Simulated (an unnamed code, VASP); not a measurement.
# GaAs (GaAsSb) in two plane-wave programs

Aim: how closely do two programs agree when they are given the same cell, functional and k mesh? The start cell is built, not measured: As first built, before any earlier steps moved the atoms (in the runner's words): 0 of 8 As sites hold Sb, ordered to mimic a random alloy; start cell by Vegard's rule. The cell is taken from a series of VASP runs on this material, whose earlier steps may have relaxed, scaled or displaced it; both programs get it as it stands.

Method: plane waves, with VASP 6.6.1 beside it; single point at LDA, in the unnamed code.

### 1. Set-up

The structure is cubic, space group F-43m (No. 216). Conventional cell: a = 5.606 Å, b = 5.606 Å, c = 5.606 Å, α = 90.00°, β = 90.00°, γ = 90.00°. Ga has 4 As at 2.43 Å nearest. As has 4 Ga at 2.43 Å nearest. As first built, before any earlier steps moved the atoms (in the runner's words): 0 of 8 As sites hold Sb, ordered to mimic a random alloy; start cell by Vegard's rule. Farther neighbours are not listed.

### 2. The unnamed code: single point, LDA

The unnamed code runs on its default PAW (the set named soft_2) files.

A single point gives forces, pressure and levels at one fixed geometry, so differences don't come from the geometry; what else differs is listed under the comparison.

File input.yaml:

```yaml
crystal:
  lattice:
    - [0.0, 5.60594671, 5.60594671]
    - [5.60594671, 0.0, 5.60594671]
    - [5.60594671, 5.60594671, 0.0]
  atoms:
    - { symbol: Ga, position: [0.0, 0.0, 0.0] }
    - { symbol: Ga, position: [0.0, 0.0, 0.5] }
    - { symbol: Ga, position: [0.0, 0.5, 0.0] }
    - { symbol: Ga, position: [0.0, 0.5, 0.5] }
    - { symbol: Ga, position: [0.5, 0.0, 0.0] }
    - { symbol: Ga, position: [0.5, 0.0, 0.5] }
    - { symbol: Ga, position: [0.5, 0.5, 0.0] }
    - { symbol: Ga, position: [0.5, 0.5, 0.5] }
    - { symbol: As, position: [0.125, 0.125, 0.125] }
    - { symbol: As, position: [0.125, 0.125, 0.625] }
    - { symbol: As, position: [0.125, 0.625, 0.125] }
    - { symbol: As, position: [0.125, 0.625, 0.625] }
    - { symbol: As, position: [0.625, 0.125, 0.125] }
    - { symbol: As, position: [0.625, 0.125, 0.625] }
    - { symbol: As, position: [0.625, 0.625, 0.125] }
    - { symbol: As, position: [0.625, 0.625, 0.625] }
hamiltonian:
  xc: lda
  pseudopotentials: { kind: paw }
kpoints:
  mp_grid: { grid: [4, 4, 4] }
scf:
  occupations: { method: gaussian, width: 0.02 }
  n_extra_bands: 8
output:
  forces: true
  stress: true
  eigenvalues: true
  write_density: true
  write_potential: true
  elf: true
  volumetric_format: npy
```

Launch:

```
$ dft run input.yaml --threads 4 --pin off --max-ram 9216MiB --backend cpu --events-out ev --progress --plain --runs-dir out
```

Numbers of over 12 decimals in the logs are rounded to 6 here.

The log of the run:

```text
scf.n_extra_bands = 8 over 112 filled bands (N_el = 224.0): the run solves 120 bands
Engine: dft, aarch64-unknown-linux-gnu
Pseudopotentials: kind: paw
Pseudopotential: Ga, paw, valence charge 13, recommended cutoff 420 eV (normal), Ga.paw
Pseudopotential: As, paw, valence charge 15, recommended cutoff 420 eV (normal), As.paw
Functional definition: SPW92
  exchange = slater_x
  correlation = pw_c
Crystal: 16 atoms, lattice volume = 352.352 Å³
Basis set: ecut = 420 eV, 6855 PW (Γ)
Bands: 120, of which v1, the nominal top of the filled ones, is band 112 counted from 1 (111 counted from 0)
Symmetry: 192 space group operations
Space group: F-43m (ITA 216), of the structure as read, at distance tolerance 7.1e-5 Å
k-points: 8 of 64 (time reversal used)
Non-local potential: Ga, projectors of the file, l = 0: 2, l = 1: 2, l = 2: 3, l = 3: 1
Non-local potential: As, projectors of the file, l = 0: 2, l = 1: 2, l = 2: 3, l = 3: 1
PAW form: soft (Blöchl's): semilocal exchange-correlation on the pseudo side does not see the compensation charge
PAW frozen core: Ga, regenerated for the run's functional, and the local potential with it (the file was generated under x = pbe(κ = 0.804, μ = 0.219515), c = pbe(β = 0.066725))
PAW frozen core: As, regenerated for the run's functional, and the local potential with it (the file was generated under x = pbe(κ = 0.804, μ = 0.219515), c = pbe(β = 0.066725))
PAW one-centre angular grid: Ga, 590 points (default); XC on 64 Gauss nodes
PAW one-centre angular grid: As, 590 points (default); XC on 64 Gauss nodes
Initial density: superposition of atomic densities (neutral atoms: chi_scale 0, normalization atom), corrected by the library's trained network
Initial wavefunctions: pseudopotential atomic-orbital guess
Functional: x = slater, c = lda
SCF iter   1: F=—  HF=-67850.365553 eV  |F-HF|=—  |Δ(HF+E_count)|=         —  Δρ=5.13e-3  dr2=5.69e-2  ethr=1.77e-3  ⟨swp⟩=6.1  Hψ=3310  notcnv=0
preconditioner: auto → Resta (q_TF=auto, 2.530 Å⁻¹)  ε∞=4.3  [insulator: Δε(μ)=0.449 eV  Ē_g=13.098 eV  σ=0.020 eV  W_gap=1.00  n_scr=112 (ndim 8)  ℏωp=23.7 eV  f_vac=0.078  D(μ)=0.00/eV (n_scr^D=0)  ε∞_Penn≈4.3]
SCF iter   2: F=—  HF=-67850.340285 eV  |F-HF|=—  |Δ(HF+E_count)|=   2.53e-2  Δρ=2.83e-3  dr2=1.56e-2  ethr=2.54e-5  ⟨swp⟩=2.9  Hψ=2064  notcnv=0  defer=18
SCF iter   3: F=—  HF=-67850.338261 eV  |F-HF|=—  |Δ(HF+E_count)|=   2.02e-3  Δρ=5.59e-4  dr2=1.03e-3  ethr=6.96e-6  ⟨swp⟩=2.0  Hψ=1130  notcnv=0  defer=18
SCF iter   4: F=—  HF=-67850.338240 eV  |F-HF|=—  |Δ(HF+E_count)|=   2.05e-5  Δρ=1.76e-4  dr2=1.50e-4  ethr=4.61e-7  ⟨swp⟩=2.0  Hψ=1838  notcnv=0  defer=18
SCF iter   5: F=—  HF=-67850.338132 eV  |F-HF|=—  |Δ(HF+E_count)|=   1.09e-4  Δρ=1.03e-4  dr2=3.85e-5  ethr=6.68e-8  ⟨swp⟩=2.0  Hψ=1518  notcnv=0  defer=18
SCF iter   6: F=—  HF=-67850.338127 eV  |F-HF|=—  |Δ(HF+E_count)|=   5.14e-6  Δρ=2.18e-5  dr2=2.55e-6  ethr=1.72e-8  ⟨swp⟩=2.0  Hψ=1513  notcnv=0  defer=18
SCF iter   7: F=—  HF=-67850.338127 eV  |F-HF|=—  |Δ(HF+E_count)|=   1.40e-7  Δρ=6.55e-6  dr2=1.40e-7  ethr=1.14e-9  ⟨swp⟩=2.0  Hψ=1838  notcnv=0  defer=18
SCF iter   8: F=-67850.338127 eV  HF=-67850.338127 eV  |F-HF|=1.40e-9  |Δ(HF+E_count)|=   2.18e-8  Δρ=1.01e-6  dr2=3.03e-9  ethr=4.46e-11  ⟨swp⟩=10.2  Hψ=6175  notcnv=0
SCF 1 converged in 8 iterations: F = -67850.338127 eV  dr2 = 3.03e-9
  greatest PAW one-centre occupation: 0.999 electrons in one spin orbital (limit 2), on the As atom at site 15 (counted from 0), in its partial waves of l = 2
SCF converged after 8 iterations
Free energy (F): -67850.338127 eV
Harris-Foulkes:  -67850.338127 eV  (|F-HF|=1.40e-9)
Internal energy: -67850.338127 eV  (E = F + TS)
E sigma→0 (E₀):  -67850.338127 eV
Fermi energy:    8.459064 eV
--- Per-component energies (eV) ---
  E_band       = -2523.489846
  E_kinetic    = 1767.298399
  E_local      = -31118.757184  (includes V_loc(G=0)·N_el)
  E_nonlocal   = -1908.463112
  E_hartree    = 15672.764387
  E_xc         = -1186.341236
  E_vxc        = -1110.974079  (∫ρ·V_xc dr)
  E_paw        = -29333.536751  (= ΣΔE_a)
  E_vpaw       = -1498.125887  (= ΣTr[D̂ρ^β])
  E_aug_tail   = -0.000841  (compensation charges beyond the density's cutoff)
  E_ewald      = -21773.731469
  E_core_change = 30.429680  (= ΣΔE_core)
  E_smearing   = -0.000000  (= −TS)
  E_closure    = -0.000000  (closes the sum)
  Σ components = -67850.338127   (vs F -67850.338127, Δ=0.00e0)
--- Forces (eV/Å), atoms counted from 1 ---
  atom   1  Ga     0.00000000     0.00000000    -0.00000000
  atom   2  Ga     0.00000000    -0.00000000    -0.00000000
  atom   3  Ga     0.00000000    -0.00000000     0.00000000
  atom   4  Ga     0.00000000     0.00000000     0.00000000
  atom   5  Ga     0.00000000    -0.00000000     0.00000000
  atom   6  Ga     0.00000000    -0.00000000    -0.00000000
  atom   7  Ga     0.00000000    -0.00000000     0.00000000
  atom   8  Ga     0.00000000    -0.00000000    -0.00000000
  atom   9  As    -0.00000000     0.00000000     0.00000000
  atom  10  As    -0.00000000     0.00000000    -0.00000000
  atom  11  As    -0.00000000     0.00000000     0.00000000
  atom  12  As    -0.00000000     0.00000000     0.00000000
  atom  13  As    -0.00000000    -0.00000000    -0.00000000
  atom  14  As    -0.00000000     0.00000000    -0.00000000
  atom  15  As    -0.00000000    -0.00000000    -0.00000000
  atom  16  As    -0.00000000    -0.00000000    -0.00000000
  max |Σ_I F_I| component: 7.24e-16 eV/Å
--- Stress (GPa, compression-positive) ---
       -0.135341      -0.000000       0.000000
        0.000000      -0.135341       0.000000
       -0.000000      -0.000000      -0.135341
  P = ⅓ Tr σ = -0.1353 GPa (-1.353 kbar)
--- Band table (eV; the first three rows and the last of 8) ---
  k-point 0: bands = [... 108 lower, 7.0383, 8.2213, 8.2213, 8.2213, 8.6959, 9.1390, 9.1390, 9.1390, ... 4 higher]
  k-point 1: bands = [... 108 lower, 7.1642, 7.1642, 7.9741, 7.9741, 9.2661, 9.7818, 9.7925, 9.7925, ... 4 higher]
  k-point 2: bands = [... 108 lower, 7.5156, 7.5156, 7.5156, 7.5156, 9.6057, 9.6057, 10.3205, 10.3205, ... 4 higher]
  k-point 7: bands = [... 108 lower, 6.8684, 6.8684, 6.8684, 6.8684, 11.2381, 11.2381, 11.2381, 11.2381, ... 4 higher]
```

The job ended after 11 s (4 threads of Arm Neoverse V2, shared host; peak memory 1.2 GiB; 39 s of CPU time).

In the SCF lines HF is the Harris–Foulkes energy and dr2 the Hartree energy of the density residual, in eV; the loop may stop once dr2 is under the threshold and the program's other checks hold. Hψ counts applications of the Hamiltonian.

The run ends at a pressure of -0.14 GPa.

(Part 1 of 2 ends here.)

[Lines on the potential files, build, host, timing and source positions are cut from VASP's logs without a mark.]

[Logs are printed without paths, hosts, clocks, repeated set-up lines and the standing remarks that a program may print on its own settings, such as how far it seeks lower states.]

[Hosts, paths, dates, database ids (printed as entryN), source tags and the programs' standing remarks are cut or masked in the printed files.]
